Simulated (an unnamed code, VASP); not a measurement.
**Zr2SiC in two plane-wave programs**

One calculation is typed for both programs; each brings its own data sets and cutoff. How far apart do they land? The cell is invented: As first built, before any earlier steps moved the atoms (in the runner's words): it takes the ZrC structure with some of its atoms replaced by other elements, volume scaled by an estimate. It may not be a known or stable phase. The cell is a member of a volume series, scaled by 0.94 from a relaxed one, so a pressure remains.

Program: the unnamed code. Level of theory: plane waves, with VASP 6.6.1 beside it; single point at PBE with D4. Results are calculated unless marked as measured.

### 1. The starting structure

Symmetry: R-3m, No. 166, trigonal system. Conventional cell: a = 3.252 Å, b = 3.252 Å, c = 19.619 Å, α = 90.00°, β = 90.00°, γ = 120.00°. Zr has 3 C at 2.26 Å and 3 Si at 2.75 Å nearest. Nearest to Si lie 6 Zr at 2.75 Å. Nearest to C lie 6 Zr at 2.26 Å. As first built, before any earlier steps moved the atoms (in the runner's words): sites of the ZrC structure (space group 225) filled with other elements, volume scaled by an estimate. Farther neighbours are not listed.

Structure file:

```cif
data_structure
_symmetry_space_group_name_H-M 'R-3m:H'
_symmetry_Int_Tables_number 166
_cell_length_a 3.2521
_cell_length_b 3.2521
_cell_length_c 19.6186
_cell_angle_alpha 90.000
_cell_angle_beta 90.000
_cell_angle_gamma 120.000
_cell_volume 179.69
loop_
_atom_site_label
_atom_site_type_symbol
_atom_site_symmetry_multiplicity
_atom_site_Wyckoff_symbol
_atom_site_fract_x
_atom_site_fract_y
_atom_site_fract_z
_atom_site_occupancy
Zr1 Zr 6 c 0.66667 0.33333 0.06407 1
Si1 Si 3 b 0.33333 0.66667 0.16667 1
C1 C 3 a 0.00000 0.00000 0.00000 1
```

### 2. VASP: single point, PBE with D4, volume scaled by 0.94

A single point gives forces, pressure and levels at one fixed geometry, so differences don't come from the geometry; what else differs is listed under the comparison.

Lines of VASP's logs that name or quote its potential files are left out.

INCAR

```
SYSTEM = Zr2SiC
PREC = Accurate
ENCUT = 520
EDIFF = 1E-06
NELM = 100
ISMEAR = -1
SIGMA = 0.05
LREAL = .FALSE.
ALGO = Normal
GGA = PE
IVDW = 13
NBANDS = 22
LORBIT = 11
LWAVE = .FALSE.
LCHARG = .FALSE.
KPAR = 2
ISIF = 2
```

POSCAR

```
Zr2SiC
1.0
    1.6260311207      0.9387894413      6.5395463733
   -1.6260311207      0.9387894413      6.5395463733
    0.0000000000     -1.8775788827      6.5395463733
Zr Si C
2 1 1
Direct
    0.7307375826      0.7307375826      0.7307375826
    0.2692624174      0.2692624174      0.2692624174
    0.5000000000      0.5000000000      0.5000000000
    0.0000000000      0.0000000000      0.0000000000
```

KPOINTS

```
Automatic mesh
0
Gamma
7 7 7
0 0 0
```

Potentials, in the order of the species: Zr_sv, Si and C (PBE family, release 64).

Command:

```bash
$ mpirun -np 2 vasp_std
```

Numbers of over 12 decimals in the logs are rounded to 6 here.

Output:

```text
[banner, memory and clock lines left out]
running    2 mpi-ranks, on    1 nodes
 distrk:  each k-point on    1 cores,    2 groups
 distr:  one band on    1 cores,    1 groups

 POSCAR found type information on POSCAR ZrSiC
 POSCAR found :  3 types and       4 ions
 LDA part: xc-table for (Slater+PW92), standard interpolation
 POSCAR, INCAR and KPOINTS ok, starting setup
 FFT: planning ... GRIDC
 FFT: planning ... GRID_SOFT
 FFT: planning ... GRID
 WAVECAR not read
 entering main loop
       N       E                     dE             d eps       ncg     rms          rms(c)
DAV:   2    -0.161235160826E+02   -0.27612E+03   -0.26288E+03  2190   0.387E+02
DAV:   3    -0.383017031351E+02   -0.22178E+02   -0.21855E+02  3442   0.871E+01
DAV:   4    -0.392608496304E+02   -0.95915E+00   -0.95769E+00  2476   0.179E+01
DAV:   5    -0.393014608423E+02   -0.40611E-01   -0.40609E-01  3000   0.297E+00    0.300E+01
DAV:   6    -0.344865459712E+02    0.48149E+01   -0.26239E+01  2158   0.268E+01    0.118E+01
DAV:   7    -0.344009564296E+02    0.85590E-01   -0.17778E+00  2600   0.861E+00    0.609E+00
DAV:   8    -0.343898272911E+02    0.11129E-01   -0.26142E-01  2402   0.298E+00    0.999E-01
DAV:   9    -0.343895091582E+02    0.31813E-03   -0.25925E-02  2752   0.889E-01    0.404E-01
DAV:  10    -0.343899122718E+02   -0.40311E-03   -0.37377E-03  2348   0.571E-01    0.714E-02
DAV:  11    -0.343898898839E+02    0.22388E-04   -0.25219E-04  2468   0.133E-01    0.325E-02
DAV:  12    -0.343898885642E+02    0.13197E-05   -0.18025E-05  2388   0.401E-02    0.126E-02
DAV:  13    -0.343898896516E+02   -0.10874E-05   -0.57869E-06  2376   0.224E-02    0.522E-03
DAV:  14    -0.343898893987E+02    0.25288E-06   -0.39969E-07  1484   0.592E-03
   1 F= -.35559936E+02 E0= -.35555325E+02  d E =-.922264E-02
```

Parts of OUTCAR (step 2):

```text
ion  position               nearest neighbor table
   1  0.731  0.731  0.731-   4 2.26   4 2.26   4 2.26   3 2.75   3 2.75   3 2.75   2 3.14   2 3.14
                             2 3.14
   2  0.269  0.269  0.269-   4 2.26   4 2.26   4 2.26   3 2.75   3 2.75   3 2.75   1 3.14   1 3.14
                             1 3.14
   3  0.500  0.500  0.500-   2 2.75   1 2.75   2 2.75   2 2.75   1 2.75   1 2.75
   4  0.000  0.000  0.000-   1 2.26   2 2.26   1 2.26   1 2.26   2 2.26   2 2.26

  LATTYP: Found a trigonal (rhomboedric) cell.
 ALAT       =     6.8037467317
 COS(alpha) =     0.8857670414

 Subroutine GETGRP returns: Found 12 space group operations
 (whereof 12 operations were pure point group operations)

The static configuration has the point symmetry D_3d.

 Found     44 irreducible k-points:

   k-points           NKPTS =     44   k-points in BZ     NKDIM =     44   number of bands    NBANDS=     22

   dimension x,y,z NGX =    54 NGY =   54 NGZ =   54
   dimension x,y,z NGXF=   108 NGYF=  108 NGZF=  108

   ENCUT  =  520.0 eV  38.22 Ry    6.18 a.u.  12.65 12.65 12.65*2*pi/ulx,y,z

   NELECT =      32.0000    total number of electrons

 k-points in reciprocal lattice and weights: Automatic mesh
   0.00000000  0.00000000  0.00000000       0.003
   0.14285714 -0.00000000  0.00000000       0.017
   0.28571429  0.00000000  0.00000000       0.017
   0.42857143 -0.00000000 -0.00000000       0.017
   0.14285714  0.14285714  0.00000000       0.017
   0.28571429  0.14285714 -0.00000000       0.035
   0.42857143  0.14285714 -0.00000000       0.035
  -0.42857143  0.14285714  0.00000000       0.035
  -0.28571429  0.14285714  0.00000000       0.035
[...]
0.42857143  0.42857143  0.42857143       0.006
  -0.42857143  0.42857143  0.42857143       0.017

 average (electrostatic) potential at core
       1 -72.8300       2 -72.8300       3 -78.9160       4 -43.7702

 E-fermi :  10.3517

 k-point     1 :       0.0000    0.0000    0.0000
  band No.  band energies     occupation
    ...
     11       4.5371      2.00000
     12       7.3619      2.00000
     13       7.3619      2.00000
     14       9.1558      2.00000
     15      10.0201      1.99737
     16      11.0605      0.00000
     17      11.0605      0.00000
     18      12.3934      0.00000
     19      12.3934      0.00000
     20      13.6881      0.00000
    ...

 k-point     2 :       0.1429   -0.0000    0.0000
  band No.  band energies     occupation
    ...
     12       7.0571      2.00000
     13       7.4907      2.00000
     14       8.7158      2.00000
     15      10.0083      1.99792
     16      10.1773      1.94069
     17      11.1447      0.00000
     18      11.4237      0.00000
     19      12.1766      0.00000
     20      13.4518      0.00000
     21      13.6618      0.00000
    ...

 k-point     3 :       0.2857    0.0000    0.0000
  band No.  band energies     occupation
    ...
     12       6.9001      2.00000
     13       7.6132      2.00000
     14       7.8155      2.00000
     15       8.6772      2.00000
     16       9.3906      2.00000
     17      10.9437      0.00001
     18      11.5262      0.00000
     19      12.8492      0.00000
     20      13.2310      0.00000
     21      13.5122      0.00000
    ...

  DFT-D4 for vdW energy calculation

  Edisp (eV):   -1.17005

  Total       4.18188     4.18188     4.75735     0.00000    -0.00000     0.00000
  in kB     111.86286   111.86285   127.25652     0.00000    -0.00000     0.00000
  external pressure =      116.99 kB  Pullay stress =        0.00 kB

  energy-cutoff  :      520.00
  volume of cell :       59.90
      direct lattice vectors                 reciprocal lattice vectors
     1.626031121  0.938789441  6.539546373     0.307497190  0.177533597  0.050971935
    -1.626031121  0.938789441  6.539546373    -0.307497190  0.177533597  0.050971935
     0.000000000 -1.877578883  6.539546373     0.000000000 -0.355067195  0.050971935

 POSITION                                       TOTAL-FORCE (eV/Angst)
 -----------------------------------------------------------------------------------
      0.00000     -0.00000     14.33608        -0.000000     -0.000000      0.504816
      0.00000     -0.00000      5.28256        -0.000000      0.000000     -0.504816
      0.00000     -0.00000      9.80932         0.000000      0.000000      0.000000
      0.00000      0.00000      0.00000        -0.000000     -0.000000     -0.000000
 -----------------------------------------------------------------------------------
    total drift:                               -0.000000      0.000000     -0.000000

  FREE ENERGIE OF THE ION-ELECTRON SYSTEM (eV)
  ---------------------------------------------------
  free  energy   TOTEN  =       -35.5599359094 eV

  energy  without entropy=      -35.5507132729  energy(sigma->0) =      -35.55532459

 total charge
# of ion       s       p       d       tot
------------------------------------------
    1        2.189   6.029   1.771   9.989
    2        2.189   6.029   1.771   9.989
    3        0.809   0.883   0.000   1.692
    4        0.895   1.535   0.000   2.430
--------------------------------------------------
tot          6.082  14.477   3.541  24.100

[... 3 further parts left out ...]
```

The scan keeps the cell's shape and the fractional positions fixed. Dispersion corrections of this kind ignore metallic screening and tend to overbind metals.

### 3. The unnamed code: single point, PBE with D4, volume scaled by 0.94

The unnamed code runs on its default PAW (the set named soft_2) files.

The same cell, functional, mesh and smearing now go to the unnamed code, which takes its cutoff from its data sets.

input.yaml

```yaml
crystal:
  lattice:
    - [1.6260311207, 0.9387894413, 6.5395463733]
    - [-1.6260311207, 0.9387894413, 6.5395463733]
    - [0.0, -1.8775788827, 6.5395463733]
  atoms:
    - { symbol: Zr, position: [0.7307375826, 0.7307375826, 0.7307375826] }
    - { symbol: Zr, position: [0.2692624174, 0.2692624174, 0.2692624174] }
    - { symbol: Si, position: [0.5, 0.5, 0.5] }
    - { symbol: C, position: [0.0, 0.0, 0.0] }
hamiltonian:
  xc: pbe
  pseudopotentials: { kind: paw }
  dispersion: d4
kpoints:
  mp_grid: { grid: [7, 7, 7] }
scf:
  occupations: { method: fermi_dirac, width: 0.05 }
  n_extra_bands: 5
output:
  forces: true
  stress: true
  eigenvalues: true
```

Command:

```bash
$ dft run input.yaml --threads 2 --pin off --max-ram 4608MiB --backend cpu --events-out ev --progress --plain --runs-dir out
```

Output:

```text
basis.fft_grid_basis auto: the FFT boxes are laid along the combinations [[1, 0, -1], [0, 1, -1], [0, 0, 1]] of the cell's own vectors, 3.252, 3.252 and 6.804 Å long. The dense box has 24×24×48 points. Along the cell's own vectors, as sized, it would have 48×48×48, 4.00 times as many. Of the 12 symmetry operations that the crystal satisfies within crystal.symmetry.tolerance (time reversal apart; of a slab, those that [...]
scf.n_extra_bands = 5 over 16 filled bands (N_el = 32.0): the run solves 21 bands
Engine: dft, aarch64-unknown-linux-gnu
Pseudopotentials: kind: paw
Pseudopotential: Zr, paw, valence charge 12, recommended cutoff 420 eV (normal), Zr.paw
Pseudopotential: Si, paw, valence charge 4, recommended cutoff 420 eV (normal), Si.paw
Pseudopotential: C, paw, valence charge 4, recommended cutoff 420 eV (normal), C.paw
Functional definition: PBE
  parameter kappa = 0.804
  parameter beta = 0.066725
  exchange = pbe_x(kappa = kappa, mu = beta*pi^2/3)
  correlation = pbe_c(beta = beta)
Crystal: 4 atoms, lattice volume = 59.896 Å³
Basis set: ecut = 420 eV, 1203 PW (Γ), FFT grids on a1−a3, a2−a3, a3, exchange–correlation on 48×48×96 points (8 copies of the dense FFT grid, shifted against one another)
Bands: 21, of which v1, the nominal top of the filled ones, is band 16 counted from 1 (15 counted from 0)
Symmetry: 12 space group operations
Space group: R-3m (ITA 166), of the structure as read, at distance tolerance 3.9e-5 Å
k-points: 44 of 343
Non-local potential: Zr, projectors of the file, l = 0: 3, l = 1: 2, l = 2: 2, l = 3: 2
Non-local potential: Si, projectors of the file, l = 0: 2, l = 1: 2, l = 2: 2
Non-local potential: C, projectors of the file, l = 0: 2, l = 1: 2, l = 2: 1
PAW form: soft (Blöchl's): semilocal exchange-correlation on the pseudo side does not see the compensation charge
PAW one-centre angular grid: Zr, 590 points (default); XC on 64 Gauss nodes
PAW one-centre angular grid: Si, 110 points (default); XC on 64 Gauss nodes
PAW one-centre angular grid: C, 110 points (default); XC on 64 Gauss nodes
Initial density: superposition of atomic densities (neutral atoms: chi_scale 0, normalization atom), corrected by the library's trained network
Initial wavefunctions: pseudopotential atomic-orbital guess
Functional: x = pbe(κ = 0.804, μ = 0.219515), c = pbe(β = 0.066725)
SCF iter   1: F=—  HF=-9258.307100 eV  |F-HF|=—  |Δ(HF+E_count)|=         —  Δρ=3.79e-3  dr2=8.18e-3  ethr=1.77e-3  ⟨swp⟩=5.4  Hψ=4432  notcnv=0
preconditioner: auto → Kerker (q_TF=auto, 2.458 Å⁻¹)  [metal: Δε(μ)=0.047 eV  Ē_g=6.703 eV  σ=0.050 eV  W_gap=0.22  n_scr=16 (ndim 8)  ℏωp=19.2 eV  f_vac=0.000  D(μ)=1.22/eV (n_scr^D=2)]
SCF iter   2: F=—  HF=-9258.305381 eV  |F-HF|=—  |Δ(HF+E_count)|=   1.72e-3  Δρ=2.26e-3  dr2=3.03e-3  ethr=2.56e-5  ⟨swp⟩=1.1  Hψ=1289  notcnv=0
SCF iter   3: F=—  HF=-9258.304631 eV  |F-HF|=—  |Δ(HF+E_count)|=   7.49e-4  Δρ=3.76e-4  dr2=1.14e-4  ethr=9.48e-6  ⟨swp⟩=2.0  Hψ=1225  notcnv=0
SCF iter   4: F=—  HF=-9258.304607 eV  |F-HF|=—  |Δ(HF+E_count)|=   2.42e-5  Δρ=1.25e-4  dr2=1.48e-5  ethr=3.57e-7  ⟨swp⟩=2.0  Hψ=1248  notcnv=0
SCF iter   5: F=—  HF=-9258.304596 eV  |F-HF|=—  |Δ(HF+E_count)|=   1.11e-5  Δρ=3.20e-5  dr2=1.24e-6  ethr=4.62e-8  ⟨swp⟩=2.0  Hψ=1295  notcnv=0
SCF iter   6: F=-9258.304596 eV  HF=-9258.304596 eV  |F-HF|=1.64e-8  |Δ(HF+E_count)|=   1.94e-7  Δρ=6.67e-6  dr2=3.63e-8  ethr=3.13e-10  ⟨swp⟩=2.8  Hψ=3539  notcnv=0
SCF 1 converged in 6 iterations: F = -9258.304596 eV  dr2 = 3.63e-8
  greatest PAW one-centre occupation: 0.996 electrons in one spin orbital (limit 2), on the Zr atom at site 1 (counted from 0), in its partial waves of l = 0
SCF converged after 6 iterations
Free energy (F): -9258.304596 eV
Harris-Foulkes:  -9258.304596 eV  (|F-HF|=1.64e-8)
Internal energy: -9258.295376 eV  (E = F + TS)
E sigma→0 (E₀):  -9258.299986 eV
Entropy (-TS):   -0.009220 eV (-2.305 meV/atom)
Fermi energy:    14.705712 eV
--- Per-component energies (eV) ---
  E_band       = -111.974492
  E_kinetic    = 806.599529
  E_local      = -1569.429995  (includes V_loc(G=0)·N_el)
  E_nonlocal   = 211.125746
  E_hartree    = 552.353598
  E_xc         = -432.619036
  E_vxc        = -496.256719  (∫ρ·V_xc dr)
  E_paw        = -6519.181290  (= ΣΔE_a)
  E_vpaw       = -168.716890  (= ΣTr[D̂ρ^β])
  E_aug_tail   = 0.000059  (compensation charges beyond the density's cutoff)
  E_ewald      = -2305.974439
  E_disp       = -1.169548  (pairwise vdW)
  E_smearing   = -0.009220  (= −TS)
  E_closure    = 0.000000  (closes the sum)
  Σ components = -9258.304596   (vs F -9258.304596, Δ=0.00e0)
--- Forces (eV/Å), atoms counted from 1 ---
  atom   1  Zr     0.00000000    -0.00000000     0.49264250
  atom   2  Zr     0.00000000     0.00000000    -0.49264250
  atom   3  Si    -0.00000000     0.00000000     0.00000000
  atom   4  C      0.00000000     0.00000000     0.00000000
  max |Σ_I F_I| component: 1.11e-16 eV/Å
--- Stress (GPa, compression-positive) ---
       11.036541       0.000000      -0.000000
        0.000000      11.036541      -0.000000
        0.000000      -0.000000      12.545280
  P = ⅓ Tr σ = 11.5395 GPa (115.395 kbar)
--- Band table (eV; the first three rows and the last of 44) ---
  k-point 0: bands = [... 12 lower, 11.7139, 13.5101, 14.3736, 15.4147, 15.4147, 16.7456, 16.7456, 18.0398, ... 1 higher]
  k-point 1: bands = [... 12 lower, 11.8429, 13.0694, 14.3616, 14.5311, 15.4984, 15.7773, 16.5287, 17.8035, ... 1 higher]
  k-point 2: bands = [... 12 lower, 11.9654, 12.1690, 13.0308, 13.7446, 15.2965, 15.8811, 17.2020, 17.5834, ... 1 higher]
  k-point 43: bands = [... 12 lower, 11.8669, 12.7508, 14.0024, 15.1800, 15.6576, 15.9061, 16.0802, 17.6922, ... 1 higher]
```

Run time: 1.4 s. Hardware: 2 threads of Arm Neoverse V2, shared host; peak memory 0.36 GiB.

The run ends at a pressure of 11.54 GPa, with forces up to 0.49 eV/Å.

### 4. Side by side

Known differences besides the potentials themselves: the cutoff is 420 eV in the unnamed code and 520 eV in VASP; VASP leaves aspherical gradient terms in its spheres out (LASPH is not set), the unnamed code keeps them. Total energies have different zeros and are not compared.

The two programs side by side:

```tsv
quantity	unnamed code	VASP	difference
pressure (GPa)	11.54	11.70	-0.16
pressure without the unnamed code's Pulay correction (GPa)	11.44	11.70	-0.26
```

Forces (eV/Å; atoms numbered as in POSCAR):

```tsv
atom	unnamed code x, y, z	VASP x, y, z
Zr1	0.000, 0.000, 0.493	0.000, 0.000, 0.505
Zr2	0.000, 0.000, -0.493	0.000, 0.000, -0.505
Si3	0.000, 0.000, 0.000	0.000, 0.000, 0.000
C4	0.000, 0.000, 0.000	0.000, 0.000, 0.000
```

The forces differ by 5.0 meV/Å r.m.s., which is 2.4 % of the r.m.s. force of 0.21 eV/Å (both taken over all components). The unnamed code's pressure holds a Pulay correction of 0.10 GPa; VASP's holds none.

### 5. The unnamed code: single point, PBE with D4, volume scaled by 1.02

A single point gives forces, pressure and levels at one fixed geometry, so differences don't come from the geometry; what else differs is listed under the comparison. The cell compared in this pair holds 64.99 Å³, against 59.90 Å³ for the pair before.

The cell is a member of a volume series, scaled by 1.02 from a relaxed one, so a pressure remains.

input.yaml: that of step 3 with these lines changed.

```diff
@@ -2,5 +2,5 @@
   lattice:
-    - [1.6260311207, 0.9387894413, 6.5395463733]
-    - [-1.6260311207, 0.9387894413, 6.5395463733]
-    - [0.0, -1.8775788827, 6.5395463733]
+    - [1.6709096199, 0.9647000531, 6.7200380151]
+    - [-1.6709096199, 0.9647000531, 6.7200380151]
+    - [0.0, -1.9294001064, 6.7200380151]
   atoms:
```

Output:

```text
[...]
Crystal: 4 atoms, lattice volume = 64.993 Å³
Basis set: ecut = 420 eV, 1277 PW (Γ), FFT grids on a1−a3, a2−a3, a3, exchange–correlation on 48×48×96 points (8 copies of the dense FFT grid, shifted against one another)
Bands: 21, of which v1, the nominal top of the filled ones, is band 16 counted from 1 (15 counted from 0)
Symmetry: 12 space group operations
[...]
k-point 0: bands = [... 12 lower, 10.6440, 12.2072, 13.1123, 14.0913, 14.0913, 15.2896, 15.2896, 16.4679, ... 1 higher]
  k-point 1: bands = [... 12 lower, 10.7505, 11.8296, 13.1137, 13.2849, 14.1565, 14.3801, 15.0875, 16.2494, ... 1 higher]
  k-point 2: bands = [... 12 lower, 10.8436, 10.9990, 11.7971, 12.5373, 13.9453, 14.4820, 15.7644, 16.0370, ... 1 higher]
  k-point 43: bands = [... 12 lower, 10.7751, 11.4575, 12.7742, 13.8731, 14.2738, 14.5269, 14.6879, 16.1620, ... 1 higher]
[key lines of the parts left out:]
SCF converged after 6 iterations
Free energy (F): -9258.419477 eV
Fermi energy:    13.419581 eV
P = ⅓ Tr σ = -3.3235 GPa (-33.235 kbar)
```

Run time: 1.4 s. Hardware: 2 threads; peak memory 0.36 GiB; 2.7 s of CPU time.

The run ends at a pressure of -3.32 GPa, with forces up to 0.15 eV/Å.

[end of part 1 of 2]

[Lines on the potential files, build, host, timing and source positions are cut from VASP's logs without a mark.]

[Logs are printed without paths, hosts, clocks, repeated set-up lines and the standing remarks that a program may print on its own settings, such as how far it seeks lower states.]

[Hosts, paths, dates, database ids (printed as entryN), source tags and the programs' standing remarks are cut or masked in the printed files.]
